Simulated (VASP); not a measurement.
Calculation: PW91 GGA, VASP's PBE PAW potentials (set 64) (plane waves; VASP).

VASP ran on this input.

POSCAR:
```
EuS
4.1527940
  0.0000000000   0.7071068495   0.7071068495
  0.7071068495   0.0000000000   0.7071068495
  0.7071068495   0.7071068495   0.0000000000
Eu S
1 1
direct
  0.0000000000   0.0000000000   0.0000000000
  0.5000000000   0.5000000000   0.5000000000
```

INCAR:
```
SYSTEM = EuS
PREC = Accurate
ENCUT = 520
EDIFF = 1E-7
NELM = 100
ALGO = Normal
LREAL = .FALSE.
LASPH = .TRUE.
ISMEAR = 0
SIGMA = 0.05
GGA = 91
LMAXMIX = 6
LWAVE = .FALSE.
LCHARG = .FALSE.
LORBIT = 11
ICHARG = 11
```

**KPOINTS**
```
k-points along high-symmetry lines
15
Line-mode
Reciprocal
  0.000000   0.000000   0.000000 ! GAMMA
  0.500000   0.000000   0.500000 ! X

  0.500000   0.000000   0.500000 ! X
  0.625000   0.250000   0.625000 ! U

  0.375000   0.375000   0.750000 ! K
  0.000000   0.000000   0.000000 ! GAMMA

  0.000000   0.000000   0.000000 ! GAMMA
  0.500000   0.500000   0.500000 ! L

  0.500000   0.500000   0.500000 ! L
  0.500000   0.250000   0.750000 ! W

  0.500000   0.250000   0.750000 ! W
  0.500000   0.000000   0.500000 ! X
```

POTCAR, in this order: Eu_2 S (PBE.64 set). Program: vasp_std. Read from the step before: CHGCAR.

The resulting files:

File OUTCAR:
```
 ion  position               nearest neighbor table
   1  0.000  0.000  0.000-   2 2.94   2 2.94   2 2.94   2 2.94   2 2.94   2 2.94
   2  0.500  0.500  0.500-   1 2.94   1 2.94   1 2.94   1 2.94   1 2.94   1 2.94
  LATTYP: Found a face centered cubic cell.
 ALAT       =     5.8729381638
 Subroutine PRICEL returns:
 Original cell was already a primitive cell.
 Subroutine GETGRP returns: Found 48 space group operations
The static configuration has the point symmetry O_h .
The dynamic configuration has the point symmetry O_h .
 Subroutine INISYM returns: Found 48 space group operations
   k-points           NKPTS =     90   k-points in BZ     NKDIM =     90   number of bands    NBANDS=     11
   number of dos      NEDOS =    301   number of ions     NIONS =      2
   total plane-waves  NPLWV =  32768
   dimension x,y,z NGX =    32 NGY =   32 NGZ =   32
   dimension x,y,z NGXF=    64 NGYF=   64 NGZF=   64
   ions per type =               1   1
   PREC   = accura    normal or accurate (medium, high low for compatibility)
   ISTART =      0    job   : 0-new  1-cont  2-samecut
   ICHARG =     11    charge: 1-file 2-atom 10-const
   ISPIN  =      1    spin polarized calculation?
   LNONCOLLINEAR =      F non collinear calculations
   LSORBIT =      F    spin-orbit coupling
   INIWAV =      1    electr: 0-lowe 1-rand  2-diag
   ENCUT  =  520.0 eV  38.22 Ry    6.18 a.u.   7.72  7.72  7.72*2*pi/ulx,y,z
   NELM   =    100;   NELMIN=  2; NELMDL= -5     # of ELM steps
   EDIFF  = 0.1E-06   stopping-criterion for ELM
   LREAL  =      F    real-space projection
   NLSPLINE    = F    spline interpolate recip. space projectors
   LMAXMIX     =    6 max onsite mixed and CHGCAR
   VOSKOWN=      0    Vosko Wilk Nusair interpolation
   EDIFFG = 0.1E-05   stopping-criterion for IOM
   NSW    =      0    number of steps for IOM
   NBLOCK =      1;   KBLOCK =      1    inner block; outer block
   IBRION =     -1    ionic relax: 0-MD 1-quasi-New 2-CG
   NFREE  =      0    steps in history (QN), initial steepest desc. (CG)
   ISIF   =      2    stress and relaxation
   ISYM   =      2    0-nonsym 1-usesym 2-fastsym
   TEIN   =    0.0    initial temperature
   TEBEG  =    0.0;   TEEND  =   0.0 temperature during run
   SMASS  =  -3.00    Nose mass-parameter (am)
   PSTRESS=    0.0 pullay stress
   NELECT =      14.0000    total number of electrons
   EFERMI =   0.00;   METHOD = LEGACY
   ISMEAR =     0;   SIGMA  =   0.05  broadening in eV -4-tet -1-fermi 0-gaus
   IALGO  =     38    algorithm
   LDIAG  =      T    sub-space diagonalisation (order eigenvalues)
   IMIX   =      4    mixing-type and parameters
     AMIX     =   0.40;   BMIX     =  1.00
     AMIX_MAG =   1.60;   BMIX_MAG =  1.00
     AMIN     =   0.10
   GGA     = 91    functional components
   VOSKOWN =     0    Vosko Wilk Nusair interpolation
   LHFCALC =     F    Hartree Fock is set to
   LHFONE  =     F    Hartree Fock one center treatment
   AEXX    =    0.0000 exact exchange contribution
   IVDW    =     0    specifies the selected vdW correction
   LEPSILON=     F    determine dielectric tensor
   LRPA    =     F    only Hartree local field effects (RPA)
  energy-cutoff  :      520.00
  volume of cell :       50.64
      direct lattice vectors                 reciprocal lattice vectors
     0.000000000  2.936469082  2.936469082    -0.170272523  0.170272523  0.170272523
     2.936469082  0.000000000  2.936469082     0.170272523 -0.170272523  0.170272523
     2.936469082  2.936469082  0.000000000     0.170272523  0.170272523 -0.170272523
 k-point     1 :   0.0000 0.0000 0.0000  plane waves:    1363
 k-point     2 :   0.0357 0.0000 0.0357  plane waves:    1371
 k-point     3 :   0.0714 0.0000 0.0714  plane waves:    1379
 k-point     4 :   0.1071 0.0000 0.1071  plane waves:    1379
 k-point     5 :   0.1429 0.0000 0.1429  plane waves:    1371
 k-point     6 :   0.1786 0.0000 0.1786  plane waves:    1371
 k-point     7 :   0.2143 0.0000 0.2143  plane waves:    1355
 k-point     8 :   0.2500 0.0000 0.2500  plane waves:    1355
 k-point     9 :   0.2857 0.0000 0.2857  plane waves:    1363
 k-point    10 :   0.3214 0.0000 0.3214  plane waves:    1355
...
```

### OSZICAR
```
       N       E                     dE             d eps       ncg     rms          rms(c)
DAV:   1     0.668430587296E+02    0.66843E+02   -0.59846E+03  2068   0.112E+03
DAV:   2    -0.275736232163E+01   -0.69600E+02   -0.65569E+02  2916   0.285E+02
DAV:   3    -0.919390687200E+01   -0.64365E+01   -0.59063E+01  3254   0.654E+01
DAV:   4    -0.932186831553E+01   -0.12796E+00   -0.12750E+00  3115   0.742E+00
DAV:   5    -0.932430280513E+01   -0.24345E-02   -0.24305E-02  3151   0.982E-01
DAV:   6    -0.932434989007E+01   -0.47085E-04   -0.47068E-04  3109   0.120E-01
DAV:   7    -0.932435029289E+01   -0.40282E-06   -0.40281E-06  3191   0.140E-02
DAV:   8    -0.932435029669E+01   -0.38010E-08   -0.37811E-08  2689   0.133E-03
   1 F= -.93243503E+01 E0= -.93243503E+01  d E =-.466959E-14
```

**OUTCAR**
```
 val. band max:        1.9088696716   @ k =   0.0000   0.0000   0.0000

 cond. band min:       3.9019407172   @ k =   0.5000   0.0000   0.5000



 k-point     1 :       0.0000    0.0000    0.0000
  band No.  band energies     occupation
      1     -14.0522      2.00000
      2     -14.0522      2.00000
      3     -14.0522      2.00000
      4      -9.1421      2.00000
      5       1.9089      2.00000
      6       1.9089      2.00000
      7       1.9089      2.00000
      8       5.8682      0.00000
      9       5.9628      0.00000
     10       5.9628      0.00000
     11       5.9628      0.00000

 k-point     2 :       0.0357    0.0000    0.0357
  band No.  band energies     occupation
      1     -14.0602      2.00000
      2     -14.0539      2.00000
      3     -14.0539      2.00000
      4      -9.1240      2.00000
      5       1.7941      2.00000
      6       1.8938      2.00000
      7       1.8938      2.00000
      8       5.9200      0.00000
      9       5.9480      0.00000
     10       6.0213      0.00000
     11       6.0213      0.00000

 k-point     3 :       0.0714    0.0000    0.0714
  band No.  band energies     occupation
      1     -14.0832      2.00000
      2     -14.0590      2.00000
      3     -14.0590      2.00000
      4      -9.0725      2.00000
      5       1.5020      2.00000
      6       1.8520      2.00000
      7       1.8520      2.00000
      8       5.7992      0.00000
      9       6.1182      0.00000
     10       6.1926      0.00000
     11       6.1926      0.00000

 k-point     4 :       0.1071    0.0000    0.1071
  band No.  band energies     occupation
      1     -14.1180      2.00000
      2     -14.0671      2.00000
      3     -14.0671      2.00000
      4      -8.9951      2.00000
      5       1.1309      2.00000
      6       1.7923      2.00000
      7       1.7923      2.00000
      8       5.6195      0.00000
      9       6.2946      0.00000
     10       6.4651      0.00000
...
```

The 4f electrons are frozen in the core of the lanthanide potential, so 4f levels, which can set the real gap, and their magnetism are missing. The density is held fixed in this step, so its total energy and stress have no physical meaning.

The compound is EuS in the rock salt structure. It was relaxed first.
